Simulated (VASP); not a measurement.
TlBr (CsCl type), at 0.96 of the tabulated volume:

```
TlBr
1.0
    3.93607     0.00000     0.00000
    0.00000     3.93607     0.00000
    0.00000     0.00000     3.93607
Tl Br
1 1
Cartesian
  0.00000   0.00000   0.00000
  1.96804   1.96804   1.96804
```

The highest filled band near X, direction across the valley's axis, from PBE with spin-orbit coupling in VASP (PAW); its two spin partners are averaged. The gap over the points computed is 1.20 eV, and the next band on that side lies 0.79 eV away at the edge.

Run with 400 eV cut-off, 8×8×8 Γ-centred mesh, Gaussian smearing of 0.050 eV, potentials Tl_d Br.

```csv
distance from the edge in k (1/Å),distance in energy (meV)
0.025,5.7
0.035,11.1
0.050,22.6
0.070,44.0
```

Question: Fit E(1 + αE) = ħ²k²/2m* (ħ²/2m0 = 3.810 eV Å²) and predict the row at 0.095 1/Å.

Answer: The rows don't resolve α, so a parabola serves: the hole mass is m* = 0.423 m0, and so 81.2 meV. The run gave 80.2 meV, -1.0 meV from the fit.

Left out are points under 3 meV from the edge, since the levels carry 0.1 meV, and points farther than half the way to the next band.

The compound is TlBr in the CsCl type structure. The cell was not relaxed at this level.
